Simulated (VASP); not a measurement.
# Sr2TeO (R-3m) in VASP: further runs

Sr2TeO is run at these levels: PBE, PBEsol; tasks: single point.

All numbers are computed with VASP 6.6.1; they aren't measurements. Logs are shortened: lines on timing, memory, paths and dates and some standing lists are left out, and cuts for length are marked.

**1. The cell of the first run**

It takes space group R-3m (No. 166, trigonal). The conventional cell has a = 4.148 Å, b = 4.148 Å, c = 21.295 Å, α = 90.00°, β = 90.00°, γ = 120.00°. Sr (site symmetry 3m) has 3 O at 2.77 Å and 3 Te at 3.22 Å and 3 Sr at 3.68 Å within 3.7 Å. Te (site symmetry -3m) has 6 Sr at 3.22 Å and 6 Te at 4.15 Å within 4.2 Å. Within 3.7 Å of O (site symmetry -3m) lie 6 Sr at 2.77 Å.

**2. Single point, PBE**

Contents of INCAR:

```
SYSTEM = Sr2TeO
PREC = Accurate
ENCUT = 520
EDIFF = 1E-6
ISMEAR = 0
SIGMA = 0.01
LREAL = .False.
LASPH = .True.
NELM = 60
ALGO = Normal
ISIF = 2
LWAVE = .False.
LCHARG = .False.
GGA = PE
NBANDS = 24
```

Contents of KPOINTS:

```
regular mesh
0
Gamma
  8 8 8
  0 0 0
```

Contents of POSCAR:

```
Sr2TeO
1.0
    4.1483903660      0.0000000000      0.0000000000
    2.0741951830      7.1984995260      0.0000000000
    2.0741951830     -0.5976642270      3.5425491450
Sr Te O
2 1 1
Direct
    0.5353690026      0.6969464961      0.2323154987
    0.4646309974      0.3030535039      0.7676845013
    0.0000000000      0.0000000000      0.0000000000
    0.0000000000      0.5000000000      0.5000000000
```

Potentials or basis: VASP PAW PBE potentials, release 64 (Sr_sv, Te, O).

Run with:

```console
cat potpaw_PBE.64/Sr_sv/POTCAR potpaw_PBE.64/Te/POTCAR potpaw_PBE.64/O/POTCAR > POTCAR
mpirun -np 1 vasp_std > vasp.out
```

OUTCAR:

```text
SYSTEM = Sr2TeO
   PREC = Accurate
   ENCUT = 520
   EDIFF = 1E-6
   ISMEAR = 0
   LREAL = .False.
   LASPH = .True.
   NELM = 60
   ISIF = 2
   GGA = PE

 ion  position               nearest neighbor table
   1  0.535  0.697  0.232-   4 2.77   4 2.77   4 2.77   3 3.22   3 3.22   3 3.22   2 3.68   2 3.68
                             2 3.68   2 4.92   2 4.92   2 4.92
   2  0.465  0.303  0.768-   4 2.77   4 2.77   4 2.77   3 3.22   3 3.22   3 3.22   1 3.68   1 3.68
                             1 3.68   1 4.92   1 4.92   1 4.92
   3  0.000  0.000  0.000-   1 3.22   2 3.22   2 3.22   1 3.22   2 3.22   1 3.22
   4  0.000  0.500  0.500-   1 2.77   2 2.77   2 2.77   1 2.77   2 2.77   1 2.77

  LATTYP: Found a trigonal (rhomboedric) cell.
 ALAT       =     7.4913737781
 COS(alpha) =     0.8466773541

  Lattice vectors:

 A1 = (  -2.0741951830,   7.1984995260,   0.0000000000)
 A2 = (  -0.0000000000,   6.6008352990,   3.5425491450)
 A3 = (   2.0741951830,   7.1984995260,   0.0000000000)

Analysis of symmetry for initial positions (statically):
=====================================================================
 Subroutine PRICEL returns:
 Original cell was already a primitive cell.

 Routine SETGRP: Setting up the symmetry group for a
 trigonal (rhombohedral) supercell.

 Subroutine GETGRP returns: Found 12 space group operations
 (whereof 12 operations were pure point group operations)
 out of a pool of 12 trial point group operations.

The static configuration has the point symmetry D_3d.

Analysis of symmetry for dynamics (positions and initial velocities):
=====================================================================
 Subroutine PRICEL returns:
 Original cell was already a primitive cell.

 Routine SETGRP: Setting up the symmetry group for a
 trigonal (rhombohedral) supercell.

 Subroutine GETGRP returns: Found 12 space group operations
 (whereof 12 operations were pure point group operations)
 out of a pool of 12 trial point group operations.

The dynamic configuration has the point symmetry D_3d.

 Subroutine INISYM returns: Found 12 space group operations
 (whereof 12 operations are pure point group operations),
 and found     1 'primitive' translations

----------------------------------------------------------------------------------------

                                     Primitive cell

  volume of cell :     105.7883

  direct lattice vectors                    reciprocal lattice vectors
[... 87 lines left out ...]
   LSORBIT =      F    spin-orbit coupling
   LASPH  =      T    aspherical Exc in radial PAW
   ENCUT  =  520.0 eV  38.22 Ry    6.18 a.u.   7.71 13.93  7.71*2*pi/ulx,y,z
   NELM   =     60;   NELMIN=  2; NELMDL= -5     # of ELM steps
   EDIFF  = 0.1E-05   stopping-criterion for ELM
   LREAL  =      F    real-space projection
   EDIFFG = 0.1E-04   stopping-criterion for IOM
   NSW    =      0    number of steps for IOM
   IBRION =     -1    ionic relax: 0-MD 1-quasi-New 2-CG
   NFREE  =      0    steps in history (QN), initial steepest desc. (CG)
   ISIF   =      2    stress and relaxation
   ISYM   =      2    0-nonsym 1-usesym 2-fastsym
   POTIM  = 0.5000    time-step for ionic-motion
   TEBEG  =    0.0;   TEEND  =   0.0 temperature during run
   PSTRESS=    0.0 pullay stress
   NELECT =      32.0000    total number of electrons
   NUPDOWN=      -1.0000    fix difference up-down
   EMIN   =  10.00;   EMAX   =-10.00  energy-range for DOS
   EFERMI =   0.00;   METHOD = LEGACY
   ISMEAR =     0;   SIGMA  =   0.01  broadening in eV -4-tet -1-fermi 0-gaus
   EFERMI_NEDOS =   21; number of points for ismear=-14 and -15
   IALGO  =     38    algorithm
   IMIX   =      4    mixing-type and parameters
     AMIX     =   0.40;   BMIX     =  1.00
     AMIX_MAG =   1.60;   BMIX_MAG =  1.00
  volume/ion in A,a.u.               =      26.45       178.47
  Fermi-wavevector in a.u.,A,eV,Ry     =   1.098953  2.076719 16.431715  1.207697
  Thomas-Fermi vector in A             =   2.235339
   LORBIT       =      0    0 simple, 1 ext, 2 COOP (PROOUT), +10 PAW based schemes
   GGA     = PE    functional components
   LHFCALC =     F    Hartree Fock is set to
   AEXX    =    0.0000 exact exchange contribution
   IVDW    =     0    specifies the selected vdW correction
   LEPSILON=     F    determine dielectric tensor
   LRPA    =     F    only Hartree local field effects (RPA)
 non-spin polarized calculation
 Gauss-broadening in eV      SIGMA  =   0.01
  energy-cutoff  :      520.00
  volume of cell :      105.79
 maximum number of plane-waves:      2888
   NGX = 15   NGY = 27   NGZ = 15

 number of electron      32.0000000 magnetization

 Free energy of the ion-electron system (eV)
  ---------------------------------------------------
  ext. energy  EPLUGINS =         0.00000000
  ---------------------------------------------------
  free energy    TOTEN  =       -19.27224025 eV

  energy without entropy =      -19.27224025  energy(sigma->0) =      -19.27224025

 E-fermi :   3.8100     XC(G=0):  -9.1276

 val. band max:        3.7608722136   @ k =   0.0000   0.0000   0.0000
 cond. band min:       4.8520166652   @ k =   0.5000  -0.0000  -0.0000
 fundamental gap:      1.0911444516
 Fermi energy:         3.8100048237

 k-point     1 :       0.0000    0.0000    0.0000
  band No.  band energies     occupation
      1     -31.3959      2.00000
      2     -31.3431      2.00000
      3     -14.0939      2.00000
      4     -13.3364      2.00000
      5     -13.3364      2.00000
      6     -13.2958      2.00000
[... 637 lines left out ...]
     23       8.5529      0.00000
     24       9.3607      0.00000

 [... further k-points ...]
[... 5 lines left out ...]
  --------------------------------------------------------------------------------------
  -------------------------------------------------------------------------------------
  Total        0.1049433      0.1448821      0.1060800     -0.0000000      0.0067381      0.0000000
  in kB        1.5893797      2.1942580      1.6065964     -0.0000000      0.1020491      0.0000000
  external PRESSURE =       1.7967447 kB  Pullay stress =       0.0000000 kB

 VOLUME and BASIS-vectors are now :
 -----------------------------------------------------------------------------
  energy-cutoff  :      520.00
  volume of cell :      105.79
      direct lattice vectors                 reciprocal lattice vectors
     4.148390366  0.000000000  0.000000000     0.241057353 -0.069458920 -0.152859732
     2.074195183  7.198499526  0.000000000     0.000000000  0.138917839  0.023436858
     2.074195183 -0.597664227  3.542549145     0.000000000  0.000000000  0.282282605

 POSITION                                       TOTAL-FORCE (eV/Angst)
 -----------------------------------------------------------------------------------
      4.14839      4.87812      0.82299        -0.000000     -0.002615     -0.000441
      4.14839      1.72271      2.71956         0.000000      0.002615      0.000441
      0.00000      0.00000      0.00000        -0.000000      0.000000      0.000000
      2.07420      3.30042      1.77127         0.000000      0.000000      0.000000
 -----------------------------------------------------------------------------------
    total drift:                               -0.000000     -0.000000      0.000000

  FREE ENERGIE OF THE ION-ELECTRON SYSTEM (eV)
  ---------------------------------------------------
  free  energy   TOTEN  =       -19.2722402507 eV

  energy  without entropy=      -19.2722402507  energy(sigma->0) =      -19.27224025
```

stdout:

```text
POSCAR found type information on POSCAR SrTeO
 POSCAR found :  3 types and       4 ions
 scaLAPACK will be used
 LDA part: xc-table for (Slater+PW92), standard interpolation
 POSCAR, INCAR and KPOINTS ok, starting setup
 FFT: planning ... GRIDC
 FFT: planning ... GRID_SOFT
 FFT: planning ... GRID
 WAVECAR not read
 entering main loop
```

It took 2.8 min on 1 thread of AMD EPYC 7R43 (Zen 3), shared host; peak memory 0.3 GiB.

Results:

| Item | Value |
| --- | --- |
| Free energy | -19.2722 eV |
| Pressure | 0.2 GPa |
| Band gap on the k mesh | 1.09 eV, indirect (least direct gap 1.10 eV) |

Forces in eV/Å, atoms in the order of the input:
```
Sr   0.000 -0.003  0.000
Sr   0.000  0.003  0.000
Te   0.000  0.000  0.000
O    0.000  0.000  0.000
```

Levels at points of the mesh, in eV from the valence-band top:
| k point | band 13 | band 14 | band 15 | band 16 | band 17 | band 18 | band 19 | band 20 |
| --- | --- | --- | --- | --- | --- | --- | --- | --- |
| (0.00, 0.00, 0.00) | -2.72 | -1.48 | 0.00 | 0.00 | 1.10 | 3.17 | 3.17 | 3.44 |
| (0.50, 0.00, 0.00) | -2.64 | -2.36 | -1.80 | -0.81 | 1.09 | 3.58 | 3.91 | 4.47 |
| (0.00, 0.50, 0.00) | -2.67 | -2.67 | -0.17 | -0.17 | 2.17 | 3.05 | 3.62 | 3.62 |
| (0.50, 0.50, 0.00) | -2.60 | -2.41 | -2.15 | -0.86 | 2.03 | 2.40 | 3.64 | 4.62 |

Caveat: spin-orbit coupling is left out, which moves the levels of the heavy elements.

**3. Single point, PBEsol**

Contents of INCAR:

```
SYSTEM = Sr2TeO
PREC = Accurate
ENCUT = 520
EDIFF = 1E-7
ISMEAR = 0
SIGMA = 0.01
LREAL = .False.
LASPH = .True.
NELM = 80
ALGO = Normal
ISIF = 2
LWAVE = .False.
LCHARG = .False.
GGA = PS
NBANDS = 24
```

Contents of KPOINTS:

```
Automatic mesh
0
Gamma
  8 8 8
  0 0 0
```

POSCAR is that of step 2.

Potentials or basis: VASP PAW PBE potentials, release 64 (Sr_sv, Te, O).

Run with:

```console
cat potpaw_PBE.64/Sr_sv/POTCAR potpaw_PBE.64/Te/POTCAR potpaw_PBE.64/O/POTCAR > POTCAR
mpirun -np 1 vasp_std > vasp.out
```

OUTCAR:

```text
SYSTEM = Sr2TeO
   PREC = Accurate
   ENCUT = 520
   EDIFF = 1E-7
   ISMEAR = 0
   LREAL = .False.
   LASPH = .True.
   NELM = 80
   ISIF = 2
   GGA = PS

 ion  position               nearest neighbor table
   1  0.535  0.697  0.232-   4 2.77   4 2.77   4 2.77   3 3.22   3 3.22   3 3.22   2 3.68   2 3.68
                             2 3.68   2 4.92   2 4.92   2 4.92
   2  0.465  0.303  0.768-   4 2.77   4 2.77   4 2.77   3 3.22   3 3.22   3 3.22   1 3.68   1 3.68
                             1 3.68   1 4.92   1 4.92   1 4.92
   3  0.000  0.000  0.000-   1 3.22   2 3.22   2 3.22   1 3.22   2 3.22   1 3.22
   4  0.000  0.500  0.500-   1 2.77   2 2.77   2 2.77   1 2.77   2 2.77   1 2.77

[... 850 lines left out ...]
  -------------------------------------------------------------------------------------
  Total       -1.4331177     -1.3891885     -1.4318674     -0.0000000      0.0074113      0.0000000
  in kB      -21.7047591    -21.0394455    -21.6858221     -0.0000000      0.1122452      0.0000000
  external PRESSURE =     -21.4766756 kB  Pullay stress =       0.0000000 kB

 VOLUME and BASIS-vectors are now :
 -----------------------------------------------------------------------------
  energy-cutoff  :      520.00
  volume of cell :      105.79
      direct lattice vectors                 reciprocal lattice vectors
     4.148390366  0.000000000  0.000000000     0.241057353 -0.069458920 -0.152859732
     2.074195183  7.198499526  0.000000000     0.000000000  0.138917839  0.023436858
     2.074195183 -0.597664227  3.542549145     0.000000000  0.000000000  0.282282605

 POSITION                                       TOTAL-FORCE (eV/Angst)
 -----------------------------------------------------------------------------------
      4.14839      4.87812      0.82299         0.000000     -0.004570     -0.000771
      4.14839      1.72271      2.71956         0.000000      0.004570      0.000771
      0.00000      0.00000      0.00000        -0.000000      0.000000     -0.000000
      2.07420      3.30042      1.77127        -0.000000      0.000000     -0.000000
 -----------------------------------------------------------------------------------
    total drift:                               -0.000000     -0.000000      0.000000

  FREE ENERGIE OF THE ION-ELECTRON SYSTEM (eV)
  ---------------------------------------------------
  free  energy   TOTEN  =       -20.4051116981 eV

  energy  without entropy=      -20.4051116981  energy(sigma->0) =      -20.40511170
```

OSZICAR:

```text
N       E                     dE             d eps       ncg     rms          rms(c)
DAV:   1     0.177591215195E+03    0.17759E+03   -0.14933E+04  3120   0.118E+03
DAV:   2    -0.748817478460E+01   -0.18508E+03   -0.17353E+03  3864   0.264E+02
DAV:   3    -0.221092650737E+02   -0.14621E+02   -0.14491E+02  4984   0.638E+01
DAV:   4    -0.226959867787E+02   -0.58672E+00   -0.58597E+00  4480   0.111E+01
DAV:   5    -0.227087566623E+02   -0.12770E-01   -0.12769E-01  4512   0.148E+00    0.213E+01
DAV:   6    -0.206860582750E+02    0.20227E+01   -0.11373E+01  3592   0.142E+01    0.192E+01
DAV:   7    -0.204348333586E+02    0.25122E+00   -0.12055E+00  3960   0.662E+00    0.112E+01
DAV:   8    -0.204043554597E+02    0.30478E-01   -0.33477E-01  3928   0.371E+00    0.802E-01
DAV:   9    -0.204047376991E+02   -0.38224E-03   -0.32269E-02  4952   0.802E-01    0.459E-01
DAV:  10    -0.204049814565E+02   -0.24376E-03   -0.35839E-03  3832   0.317E-01    0.117E-01
DAV:  11    -0.204050374073E+02   -0.55951E-04   -0.34611E-04  4112   0.109E-01    0.680E-02
DAV:  12    -0.204051099581E+02   -0.72551E-04   -0.99769E-05  3792   0.587E-02    0.202E-02
DAV:  13    -0.204051115015E+02   -0.15434E-05   -0.79990E-06  4392   0.149E-02    0.717E-03
DAV:  14    -0.204051118897E+02   -0.38818E-06   -0.10584E-06  4016   0.517E-03    0.371E-03
DAV:  15    -0.204051117317E+02    0.15798E-06   -0.30304E-07  3544   0.329E-03    0.116E-03
DAV:  16    -0.204051116981E+02    0.33633E-07   -0.38620E-08  2784   0.120E-03
   1 F= -.20405112E+02 E0= -.20405112E+02  d E =-.108076E-18
```

Run time: 3 min. Hardware: 1 thread of AMD EPYC 7R43 (Zen 3), shared host; peak memory 0.29 GiB.

Results:

| Quantity | Value |
| --- | --- |
| Free energy | -20.4051 eV |
| Pressure | -2.1 GPa |
| Largest force | 0.005 eV/Å |
| Band gap on the k mesh | 0.96 eV, direct |

Forces on the atoms (eV/Å):
```
Sr   0.000 -0.005 -0.001
Sr   0.000  0.005  0.001
Te   0.000  0.000  0.000
O    0.000  0.000  0.000
```

Levels at points of the mesh, in eV from the valence-band top:
```tsv
k point	band 13	band 14	band 15	band 16	band 17	band 18	band 19	band 20
(0.00, 0.00, 0.00)	-2.76	-1.49	0.00	0.00	0.96	3.11	3.11	3.38
(0.50, 0.00, 0.00)	-2.68	-2.39	-1.81	-0.82	1.00	3.46	3.83	4.39
(0.00, 0.50, 0.00)	-2.72	-2.72	-0.17	-0.17	2.10	2.93	3.56	3.56
(0.50, 0.50, 0.00)	-2.65	-2.46	-2.16	-0.86	1.94	2.33	3.55	4.59
```

Caveat: the PAW data sets were made with another functional, which shifts forces and pressure a little; spin-orbit coupling is left out, which moves the levels of the heavy elements. A k mesh can miss the band edges.
